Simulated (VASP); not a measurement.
OSZICAR of a VASP run on W (bcc):

File OSZICAR:
```
       N       E                     dE             d eps       ncg     rms          rms(c)
DAV:   1     0.650810815115E+02    0.65081E+02   -0.68579E+03  9504   0.121E+03
DAV:   2    -0.122540595239E+02   -0.77335E+02   -0.74513E+02 10087   0.294E+02
DAV:   3    -0.136126777847E+02   -0.13586E+01   -0.13429E+01 10766   0.395E+01
DAV:   4    -0.136197979732E+02   -0.71202E-02   -0.71175E-02 10225   0.308E+00
DAV:   5    -0.136198551126E+02   -0.57139E-04   -0.57137E-04 10579   0.279E-01    0.196E+01
DAV:   6    -0.131106788505E+02    0.50918E+00   -0.61953E-01 10097   0.104E+01    0.761E+00
DAV:   7    -0.129817871488E+02    0.12889E+00   -0.31439E-01 10550   0.692E+00    0.684E-01
DAV:   8    -0.129775782246E+02    0.42089E-02   -0.36230E-03  9740   0.892E-01    0.837E-02
DAV:   9    -0.129775621300E+02    0.16095E-04   -0.11765E-04 10860   0.135E-01    0.472E-02
DAV:  10    -0.129775593329E+02    0.27971E-05   -0.12764E-05 10241   0.515E-02    0.102E-02
DAV:  11    -0.129775599382E+02   -0.60530E-06   -0.19649E-07  5428   0.520E-03
   1 F= -.12977560E+02 E0= -.12945556E+02  d E =-.640081E-01
```

Q: Which electronic solver shows in the log?

A: It is blocked Davidson (ALGO = Normal, or the opening steps of other solvers). The INCAR had ALGO = Normal.

Q: Can the final energy be trusted as converged?

A: Self-consistency was reached. It stopped with EDIFF = 1E-6, NELM = 100 (PBE GGA, plane waves, VASP's PBE PAW potentials (set 64)).

The compound is W in the bcc structure. The cell was not relaxed at this level, and its lattice is slightly strained from cubic to orthorhombic (one atom per cell). The run is one of a series of settings (ISMEAR = 0, SIGMA = 0.5 against the base run), some of them coarse on purpose.
